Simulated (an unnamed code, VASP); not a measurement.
# Cross-check of PbCl2 (1T-PbCl2, 1 layer) between VASP and the unnamed code, part 2 of 2

Wanted: the spread between two codes on one cell, functional and k mesh. Of the first pair: The structure shown is the start of the unnamed-code relaxation below; VASP solves that cell, so the two are compared at the walk's first step.

VASP 6.6.1 and the unnamed code.

So far: The starting structure; the unnamed code: relaxation, PBE.

### 3. VASP: single point, PBE, start cell, pair 1

Level of this step: VASP Kohn-Sham DFT of a periodic cell, PBE, VASP PAW PBE potentials, recommended; plane waves and PAW (Cl, Pb_d) (VASP).

The same cell, functional, mesh and smearing now go to VASP, with its own data sets.

Lines of VASP's logs that name or quote its potential files are left out.

File INCAR:

```
ALGO = Normal
DIPOL = 0.5 0.5 0.500
EDIFF = 1E-6
ENCUT = 520
GGA = PE
IDIPOL = 3
ISIF = 2
ISMEAR = -1
LASPH = True
LCHARG = False
LDIPOL = True
LREAL = False
LWAVE = False
NBANDS = 21
NELM = 60
PREC = Accurate
SIGMA = 0.05
```

File POSCAR:

```
PbCl2
1.0
    3.3746420000      0.0000000000      0.0000000000
   -1.6873210000      2.9225257007      0.0000000000
    0.0000000000      0.0000000000     19.8943112875
Cl Pb
2 1
Direct
    0.6666666667      0.3333333333      0.4272578164
    0.3333333333      0.6666666667      0.5727421836
    0.0000000000      0.0000000000      0.5000000000
```

File KPOINTS:

```
k-points
0
Gamma
  12 12 1
```

The projector-augmented-wave data sets are Cl and Pb_d (PBE family, release 64).

The run is started by

```sh
> mpirun -np 1 vasp_std > vasp.out
```

Numbers of over 12 decimals in the logs are rounded to 6 here.

Log:

```text
[banner, memory and clock lines left out]
POSCAR found type information on POSCAR ClPb
 POSCAR found :  2 types and       3 ions
 LDA part: xc-table for (Slater+PW92), standard interpolation
 POSCAR, INCAR and KPOINTS ok, starting setup
 FFT: planning ... GRIDC
 FFT: planning ... GRID_SOFT
 FFT: planning ... GRID
 WAVECAR not read
 entering main loop
N       E                     dE             d eps       ncg     rms          rms(c)
DAV:   1     0.305299169429E+03    0.30530E+03   -0.11818E+04   798   0.110E+03
DAV:   2     0.306568497914E+02   -0.27464E+03   -0.26561E+03  1045   0.287E+02
DAV:   3    -0.403990276029E+01   -0.34697E+02   -0.34227E+02  1071   0.121E+02
DAV:   4    -0.521073559632E+01   -0.11708E+01   -0.11683E+01  1036   0.290E+01
DAV:   5    -0.524774064605E+01   -0.37005E-01   -0.36998E-01  1100   0.496E+00    0.174E+01
DAV:   6    -0.490681423115E+01    0.34093E+00   -0.60164E-01  1225   0.728E+00    0.100E+01
DAV:   7    -0.488527325757E+01    0.21541E-01   -0.48832E-01  1129   0.502E+00    0.143E+00
DAV:   8    -0.487538010886E+01    0.98931E-02   -0.10071E-01  1146   0.378E+00    0.508E-01
DAV:   9    -0.487497646209E+01    0.40365E-03   -0.75951E-03  1128   0.118E+00    0.124E-01
DAV:  10    -0.487508911362E+01   -0.11265E-03   -0.83909E-04  1073   0.213E-01    0.628E-02
DAV:  11    -0.487510439184E+01   -0.15278E-04   -0.43604E-05  1188   0.962E-02    0.198E-02
DAV:  12    -0.487514293215E+01   -0.38540E-04   -0.32975E-05  1102   0.891E-02    0.914E-03
DAV:  13    -0.487520617658E+01   -0.63244E-04   -0.14257E-05   952   0.252E-02    0.105E-02
DAV:  14    -0.487521884413E+01   -0.12668E-04   -0.14037E-06   955   0.119E-02    0.773E-03
DAV:  15    -0.487527003487E+01   -0.51191E-04   -0.10046E-05   714   0.234E-02    0.463E-03
DAV:  16    -0.487527128631E+01   -0.12514E-05   -0.52097E-07   925   0.693E-03    0.230E-03
DAV:  17    -0.487527651097E+01   -0.52247E-05   -0.34867E-07   813   0.747E-03    0.284E-03
DAV:  18    -0.487527791373E+01   -0.14028E-05   -0.86563E-08   894   0.273E-03    0.109E-03
DAV:  19    -0.487527952202E+01   -0.16083E-05   -0.42044E-08   803   0.157E-03    0.346E-04
DAV:  20    -0.487528138789E+01   -0.18659E-05   -0.96660E-08   830   0.130E-03    0.837E-04
DAV:  21    -0.487528193355E+01   -0.54566E-06   -0.14410E-08   663   0.852E-04
   1 F= -.48752819E+01 E0= -.48752819E+01  d E =-.320234E-09
```

Parts of OUTCAR (step 3):

```text
 ion  position               nearest neighbor table
   1  0.667  0.333  0.427-   3 2.43   3 2.43   3 2.43
   2  0.333  0.667  0.573-   3 2.43   3 2.43   3 2.43
   3  0.000  0.000  0.500-   1 2.43   2 2.43   1 2.43   2 2.43   1 2.43   2 2.43

----------------------------------------------------------------------------------------

  volume of cell :     196.2072

  direct lattice vectors                    reciprocal lattice vectors
     3.374642000  0.000000000  0.000000000     0.296327729  0.171084894  0.000000000
    -1.687321000  2.922525701  0.000000000     0.000000000  0.342169788  0.000000000
     0.000000000  0.000000000 19.894311287     0.000000000  0.000000000  0.050265625

 Following reciprocal coordinates:
            Coordinates               Weight
  0.000000  0.000000  0.000000      1.000000
  0.083333  0.000000  0.000000      6.000000
  0.166667 -0.000000  0.000000      6.000000
  0.250000 -0.000000  0.000000      6.000000
  0.333333 -0.000000  0.000000      6.000000
  0.416667 -0.000000  0.000000      6.000000
  0.500000 -0.000000  0.000000      3.000000
  0.083333  0.083333  0.000000      6.000000
  0.166667  0.083333  0.000000     12.000000
  0.250000  0.083333  0.000000     12.000000
  0.333333  0.083333  0.000000     12.000000
  0.416667  0.083333  0.000000     12.000000
  0.166667  0.166667  0.000000      6.000000
  0.250000  0.166667  0.000000     12.000000
  0.333333  0.166667  0.000000     12.000000
  0.416667  0.166667  0.000000      6.000000
  0.250000  0.250000  0.000000      6.000000
  0.333333  0.250000  0.000000     12.000000
  0.333333  0.333333  0.000000      2.000000
   k-points           NKPTS =     19   k-points in BZ     NKDIM =     19   number of bands    NBANDS=     21
   number of dos      NEDOS =    301   number of ions     NIONS =      3
   total plane-waves  NPLWV = 117600
   dimension x,y,z NGX =    28 NGY =   28 NGZ =  150
   dimension x,y,z NGXF=    56 NGYF=   56 NGZF=  300
   ions per type =               2   1
[...]
10      -6.8237      2.00000
     11      -6.1792      2.00000
     12      -5.3046      2.00000
     13      -4.7595      2.00000
     14      -1.1092      2.00000
     15       2.2015      0.00000
     16       3.7336      0.00000
     17       4.1972      0.00000
     18       4.8231      0.00000
     19       5.1772      0.00000
     20       5.3029      0.00000
     21       5.6652      0.00000

 k-point    11 :       0.3333    0.0833    0.0000
  band No.  band energies     occupation
      1     -20.0795      2.00000
      2     -18.9278      2.00000
      3     -18.3631      2.00000
      4     -18.0990      2.00000
      5     -18.0343      2.00000
      6     -17.8990      2.00000
      7     -16.0858      2.00000
      8     -11.0792      2.00000
      9      -8.5617      2.00000
     10      -7.0021      2.00000
     11      -6.5975      2.00000
     12      -5.1878      2.00000
     13      -4.7866      2.00000
     14      -1.5776      2.00000
     15       1.9339      0.00000
     16       3.7476      0.00000
     17       4.3693      0.00000
     18       4.7789      0.00000
     19       5.5530      0.00000
     20       5.9878      0.00000
     21       6.5682      0.00000

 k-point    12 :       0.4167    0.0833    0.0000
  band No.  band energies     occupation
      1     -20.1727      2.00000
      2     -18.7713      2.00000
      3     -18.3922      2.00000
      4     -18.0182      2.00000
      5     -17.9861      2.00000
      6     -17.7678      2.00000
      7     -15.8769      2.00000
      8     -11.3672      2.00000
      9      -8.9882      2.00000
     10      -7.0098      2.00000
     11      -6.8684      2.00000
     12      -5.0809      2.00000
     13      -4.8337      2.00000
     14      -1.8740      2.00000
     15       1.7590      0.00000
     16       3.8133      0.00000
     17       4.0982      0.00000
     18       4.5870      0.00000
     19       6.4637      0.00000
     20       6.9335      0.00000
     21       7.5478      0.00000

 k-point    13 :       0.1667    0.1667    0.0000
  band No.  band energies     occupation
      1     -19.7624      2.00000
      2     -19.4730      2.00000
      3     -18.2794      2.00000
      4     -18.1695      2.00000
      5     -18.1475      2.00000
      6     -18.0035      2.00000
      7     -16.5634      2.00000
      8     -10.6109      2.00000
      9      -7.3844      2.00000
     10      -7.1666      2.00000
     11      -6.0151      2.00000
     12      -5.2555      2.00000
     13      -5.0265      2.00000
     14      -0.8591      2.00000
     15       2.7678      0.00000
     16       3.3438      0.00000
     17       3.9964      0.00000
     18       4.7174      0.00000
     19       5.1184      0.00000
     20       5.5392      0.00000
     21       5.6408      0.00000

------------------------ aborting loop because EDIFF is reached ----------------------------------------

 vacuum level on the upper side and lower side of the slab       (xc-potential included)        -0.192        -0.192

  FORCE on cell =-STRESS in cart. coord.  units (eV):
  Direction    XX          YY          ZZ          XY          YZ          ZX
  --------------------------------------------------------------------------------------
  augment    79.46387    79.46386    80.78240    -0.00001     0.00000    -0.00000
  -------------------------------------------------------------------------------------
  Total       25.0283103     25.0283103     21.6510472      0.0000000      0.0000000      0.0000000
  in kB      204.3747118    204.3747118    176.7968547      0.0000000      0.0000000      0.0000000
  external PRESSURE =     195.1820928 kB  Pullay stress =       0.0000000 kB

 VOLUME and BASIS-vectors are now :
 -----------------------------------------------------------------------------
  energy-cutoff  :      520.00
  volume of cell :      196.21
      direct lattice vectors                 reciprocal lattice vectors
     3.374642000  0.000000000  0.000000000     0.296327729  0.171084894  0.000000000
    -1.687321000  2.922525701  0.000000000     0.000000000  0.342169788  0.000000000
     0.000000000  0.000000000 19.894311287     0.000000000  0.000000000  0.050265625

 POSITION                                       TOTAL-FORCE (eV/Angst)
 -----------------------------------------------------------------------------------
      1.68732      0.97418      8.50000        -0.000000     -0.000000     -7.494350
     -0.00000      1.94835     11.39431        -0.000000      0.000000      7.494350
      0.00000      0.00000      9.94716         0.000000      0.000000      0.000000
 -----------------------------------------------------------------------------------
    total drift:                               -0.000000     -0.000000     -0.000000

  FREE ENERGIE OF THE ION-ELECTRON SYSTEM (eV)
  ---------------------------------------------------
  free  energy   TOTEN  =        -4.8752819336 eV

  energy  without entropy=       -4.8752819332  energy(sigma->0) =       -4.87528193

 vacuum level on the upper side and lower side of the slab         3.605         3.605

[... 6 further parts left out ...]
```

### 4. Comparison

Known differences besides the potentials themselves: the cutoff is 420 eV in the unnamed code and 520 eV in VASP. Total energies have different zeros and are not compared.

Forces (eV/Å; atoms numbered as in POSCAR):

| atom | unnamed code x, y, z | VASP x, y, z |
| --- | --- | --- |
| Cl1 | 0.000, 0.000, -7.503 | 0.000, 0.000, -7.494 |
| Cl2 | 0.000, 0.000, 7.503 | 0.000, 0.000, 7.494 |
| Pb3 | 0.000, 0.000, 0.000 | 0.000, 0.000, 0.000 |

The forces differ by 4.3 meV/Å r.m.s., which is 0.1 % of the r.m.s. force of 3.533 eV/Å (both taken over all components). Where the cell holds vacuum, a pressure given here is an average over it and none of the material.

### 5. The unnamed code: relaxation, PBE

This run makes the geometry at which the two programs are then compared.

The structure compared here is the end of the unnamed-code relaxation.

This is the run of step 2 again, met here at its other cell.

### 6. VASP: single point, PBE, cell relaxed in part, pair 2

The same cell, functional, mesh and smearing now go to VASP, with its own data sets.

File INCAR:

```
PREC     = Accurate       # precision mode
ENCUT    = 520            # plane-wave cutoff, eV
EDIFF    = 1E-7           # SCF threshold, eV
ISMEAR   = -1             # smearing method
SIGMA    = 0.05           # smearing width, eV
LREAL    = False          # projectors in reciprocal space
LASPH    = True           # aspherical terms in the spheres
NELM     = 100            # most SCF steps
ALGO     = Normal         # electronic algorithm
ISIF     = 2              # what is computed and relaxed
LWAVE    = False          # write WAVECAR
LCHARG   = False          # write CHGCAR
LDIPOL   = True         
IDIPOL   = 3            
DIPOL    = 0.5 0.5 0.500
GGA      = PE             # functional
NBANDS   = 21             # bands
```

File POSCAR:

```
PbCl2
1.0
    4.3874330294      0.0000000000      0.0000000000
   -2.1937165147      3.7996284609      0.0000000000
    0.0000000000      0.0000000000     19.8943112875
Cl Pb
2 1
Direct
    0.6666666667      0.3333333333      0.4248297244
    0.3333333333      0.6666666667      0.5751708820
    0.0000000000      0.0000000000      0.4999993936
```

File KPOINTS:

```
Automatic mesh
0
Gamma
  12 12 1
```

The run is started by

```sh
> mpirun -np 1 vasp_std > vasp.out
```

Log:

```text
[... set-up lines as in an earlier step ...]
 entering main loop
N       E                     dE             d eps       ncg     rms          rms(c)
DAV:   1     0.264624510504E+03    0.26462E+03   -0.10361E+04   822   0.992E+02
DAV:   2     0.289351282197E+02   -0.23569E+03   -0.22785E+03  1100   0.258E+02
DAV:   3    -0.996701555953E+01   -0.38902E+02   -0.38396E+02  1035   0.115E+02
DAV:   4    -0.113318645909E+02   -0.13648E+01   -0.13637E+01   939   0.334E+01
[...]
DAV:  18    -0.106595219955E+02   -0.64048E-05   -0.64580E-07   818   0.291E-03    0.998E-04
DAV:  19    -0.106595224221E+02   -0.42656E-06   -0.16727E-07   846   0.336E-03    0.484E-04
DAV:  20    -0.106595224424E+02   -0.20330E-07   -0.48276E-08   769   0.108E-03
   1 F= -.10659522E+02 E0= -.10659522E+02  d E =-.926689E-10
```

From OUTCAR (step 6):

```text
 POSITION                                       TOTAL-FORCE (eV/Angst)
 -----------------------------------------------------------------------------------
      2.19372      1.26654      8.45169        -0.000000     -0.000000      0.006734
     -0.00000      2.53309     11.44263        -0.000000      0.000000     -0.006734
      0.00000      0.00000      9.94714         0.000000      0.000000     -0.000000
 -----------------------------------------------------------------------------------
    total drift:                                0.000000     -0.000000      0.000324

  FREE ENERGIE OF THE ION-ELECTRON SYSTEM (eV)
  ---------------------------------------------------
  free  energy   TOTEN  =       -10.6595224424 eV

  energy  without entropy=      -10.6595224423  energy(sigma->0) =      -10.65952244
```

### 7. Comparison

What differs besides the data sets and the points named for the pairs above, as far as they apply: the unnamed code's pressure holds a Pulay correction, VASP's none. Total energies have different zeros and are not compared.

Both answers:

| quantity | unnamed code | VASP | difference |
| --- | --- | --- | --- |
| pressure (GPa) | 0.00 | -0.02 | +0.02 |
| gap on the k mesh (eV) | 3.079 | 3.084 | -0.004 |

A gap on the mesh is an upper bound, since the band edges may lie between its points; neither run holds spin-orbit coupling, which can move the band edges of a compound of Pb. Where the cell holds vacuum, a pressure given here is an average over it and none of the material.

### 8. Summary of results

- r.m.s. force difference (single point, PBE, start cell, pair 1): 0.12 % of the r.m.s. force
- difference in gap on the k mesh (single point, PBE, cell relaxed in part, pair 2): -0.0043 eV

In words: The difference in gap on the k mesh is -0.0043 eV (single point, PBE, cell relaxed in part, pair 2), within the 0.08 eV picked in this series as the mark of a large difference. Such differences can come from data sets, numerical settings and the points named under the comparisons, not from the functional's error against experiment.

[Lines on the potential files, build, host, timing and source positions are cut from VASP's logs without a mark.]

[Logs are printed without paths, hosts, clocks, repeated set-up lines and the standing remarks that a program may print on its own settings, such as how far it seeks lower states.]

[Hosts, paths, dates, database ids (printed as entryN), source tags and the programs' standing remarks are cut or masked in the printed files.]

[VASP runs that did not converge can be left out without a line of their own.]
